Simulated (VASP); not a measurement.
Level of theory: LDA (Ceperley-Alder, Perdew-Zunger), VASP's LDA PAW potentials (set 64) (plane waves; VASP).

VASP ran on this input.

KPOINTS:
```
Automatic mesh
0
Gamma
 6 6 3
```

**INCAR**
```
ALGO=Normal
EDIFF=1E-7
EDIFFG=-0.01
ENCUT=520
IBRION=2
ISIF=4
ISMEAR=0
LASPH=.TRUE.
LCHARG=.FALSE.
LMAXMIX=4
LREAL=.FALSE.
LWAVE=.FALSE.
NELM=100
NSW=30
PREC=Accurate
SIGMA=0.05
SYSTEM=Mg3Sb2
```

File POSCAR:
```
Mg3Sb2
1.0
  2.2736911873  -3.9381488112   0.0000000000
  2.2736911873   3.9381488112   0.0000000000
  0.0000000000   0.0000000000   7.1742090848
Mg Sb
3 2
Direct
  1.0000000000   1.0000000000   0.0000000000
  0.3333330000   0.6666670000   0.6326535928
  0.6666670000   0.3333330000   0.3673464072
  0.3333330000   0.6666670000   0.2241383316
  0.6666670000   0.3333330000   0.7758616684
```

POTCAR, in this order: Mg Sb (LDA.64 set). Program: vasp_std.

The run wrote:

OSZICAR:
```
       N       E                     dE             d eps       ncg     rms          rms(c)
DAV:   1     0.558039136872E+02    0.55804E+02   -0.52408E+03   408   0.102E+03
DAV:   2    -0.125497533354E+02   -0.68354E+02   -0.62932E+02   516   0.143E+02
DAV:   3    -0.176625279413E+02   -0.51128E+01   -0.48747E+01   524   0.434E+01
DAV:   4    -0.177594528048E+02   -0.96925E-01   -0.96806E-01   484   0.653E+00
DAV:   5    -0.177608813502E+02   -0.14285E-02   -0.14280E-02   500   0.996E-01    0.462E+00
DAV:   6    -0.171783629970E+02    0.58252E+00   -0.80773E-01   420   0.411E+00    0.274E+00
DAV:   7    -0.170513359074E+02    0.12703E+00   -0.47710E-01   488   0.323E+00    0.103E+00
DAV:   8    -0.170459048438E+02    0.54311E-02   -0.22648E-02   464   0.948E-01    0.491E-02
DAV:   9    -0.170458425255E+02    0.62318E-04   -0.72053E-04   484   0.198E-01    0.316E-02
DAV:  10    -0.170458468390E+02   -0.43136E-05   -0.54338E-05   480   0.503E-02    0.107E-02
DAV:  11    -0.170458486471E+02   -0.18081E-05   -0.78479E-06   476   0.168E-02    0.448E-03
DAV:  12    -0.170458482700E+02    0.37707E-06   -0.20840E-06   464   0.796E-03    0.138E-03
DAV:  13    -0.170458482944E+02   -0.24352E-07   -0.11508E-07   328   0.229E-03
   1 F= -.17045848E+02 E0= -.17045783E+02  d E =-.170458E+02
       N       E                     dE             d eps       ncg     rms          rms(c)
DAV:   1    -0.170465075862E+02   -0.65932E-03   -0.10885E-02   444   0.659E-01    0.307E-02
DAV:   2    -0.170464997920E+02    0.77942E-05   -0.44673E-04   484   0.129E-01    0.172E-02
DAV:   3    -0.170464752870E+02    0.24505E-04   -0.48651E-05   512   0.393E-02    0.387E-03
DAV:   4    -0.170464746887E+02    0.59824E-06   -0.56417E-06   476   0.135E-02    0.157E-03
DAV:   5    -0.170464746845E+02    0.42559E-08   -0.17366E-07   372   0.283E-03
   2 F= -.17046475E+02 E0= -.17046429E+02  d E =-.626390E-03
       N       E                     dE             d eps       ncg     rms          rms(c)
DAV:   1    -0.170472660626E+02   -0.79137E-03   -0.97960E-02   444   0.198E+00    0.929E-02
DAV:   2    -0.170471889456E+02    0.77117E-04   -0.40448E-03   484   0.388E-01    0.518E-02
DAV:   3    -0.170469659274E+02    0.22302E-03   -0.43695E-04   504   0.118E-01    0.122E-02
DAV:   4    -0.170469594208E+02    0.65066E-05   -0.53196E-05   480   0.413E-02    0.455E-03
DAV:   5    -0.170469594004E+02    0.20376E-07   -0.18336E-06   492   0.888E-03    0.316E-03
DAV:   6    -0.170469593662E+02    0.34169E-07   -0.14541E-07   288   0.241E-03
   3 F= -.17046959E+02 E0= -.17046945E+02  d E =-.111107E-02
       N       E                     dE             d eps       ncg     rms          rms(c)
DAV:   1    -0.170470597172E+02   -0.10032E-03   -0.71189E-03   452   0.533E-01    0.249E-02
DAV:   2    -0.170470534571E+02    0.62601E-05   -0.29357E-04   480   0.105E-01    0.140E-02
DAV:   3    -0.170470370363E+02    0.16421E-04   -0.33057E-05   504   0.323E-02    0.311E-03
DAV:   4    -0.170470366521E+02    0.38415E-06   -0.37729E-06   472   0.111E-02    0.125E-03
DAV:   5    -0.170470366475E+02    0.46145E-08   -0.11397E-07   324   0.235E-03
   4 F= -.17047037E+02 E0= -.17047017E+02  d E =-.118835E-02
       N       E                     dE             d eps       ncg     rms          rms(c)
DAV:   1    -0.170471108227E+02   -0.74171E-04   -0.21386E-03   464   0.291E-01    0.169E-02
DAV:   2    -0.170471004865E+02    0.10336E-04   -0.11779E-04   468   0.697E-02    0.954E-03
DAV:   3    -0.170470930159E+02    0.74706E-05   -0.16119E-05   492   0.228E-02    0.283E-03
DAV:   4    -0.170470926165E+02    0.39933E-06   -0.24731E-06   464   0.954E-03    0.971E-04
DAV:   5    -0.170470925852E+02    0.31326E-07   -0.20687E-07   344   0.282E-03
   5 F= -.17047093E+02 E0= -.17047072E+02  d E =-.559377E-04
```

**OUTCAR**
```
------------------------ aborting loop because EDIFF is reached ----------------------------------------
  FORCE on cell =-STRESS in cart. coord.  units (eV):
  Direction    XX          YY          ZZ          XY          YZ          ZX
  --------------------------------------------------------------------------------------
  Total       -1.0878535     -1.0878535     -1.1064818      0.0000000      0.0000000      0.0000000
  in kB      -13.5660482    -13.5660491    -13.7983527      0.0000000      0.0000000      0.0000000
  external PRESSURE =     -13.6434833 kB  Pullay stress =       0.0000000 kB
  volume of cell :      128.48
      direct lattice vectors                 reciprocal lattice vectors
     2.270110782 -3.931947351  0.000000000     0.220253568 -0.127163452 -0.000000000
     2.270110782  3.931947351 -0.000000000     0.220253568  0.127163452 -0.000000000
     0.000000000 -0.000000000  7.196857202     0.000000000  0.000000000  0.138949540
 POSITION                                       TOTAL-FORCE (eV/Angst)
 -----------------------------------------------------------------------------------
      2.27011     -3.93195      0.00000         0.000000      0.000000      0.000000
      2.27011      1.31065      4.55289         0.000000      0.000000     -0.001268
      2.27011     -1.31065      2.64396         0.000000      0.000000      0.001268
      2.27011      1.31065      1.62589        -0.000000     -0.000000      0.003574
      2.27011     -1.31065      5.57096        -0.000000      0.000000     -0.003574
 -----------------------------------------------------------------------------------
    total drift:                               -0.000000      0.000000      0.000000
  FREE ENERGIE OF THE ION-ELECTRON SYSTEM (eV)
  ---------------------------------------------------
  free  energy   TOTEN  =       -17.0470925852 eV

  energy  without entropy=      -17.0470507585  energy(sigma->0) =      -17.04707167

 reached required accuracy - stopping structural energy minimisation
```
(Selected blocks of OUTCAR.)

**CONTCAR**
```
Mg3Sb2
   1.00000000000000
     2.2701107818600721   -3.9319473505702298    0.0000000000000000
     2.2701107818600721    3.9319473505702298   -0.0000000000000000
     0.0000000000000000   -0.0000000000000000    7.1968572018583989
  Mg              Sb
     3     2
Direct
     1.0000000000000000    0.0000000000000000    0.0000000000000000
     0.3333330000000032    0.6666669999999968    0.6326226294077675
     0.6666669999999968    0.3333330000000032    0.3673773705922326
     0.3333330000000032    0.6666669999999968    0.2259171653227763
     0.6666669999999968    0.3333330000000032    0.7740828346772238
```

The compound is Mg3Sb2 in the a-la2o3 structure. This cell is one point of a volume scan, at 1.03 of the reference volume. Symmetry was kept, so distortions that lower it aren't found.
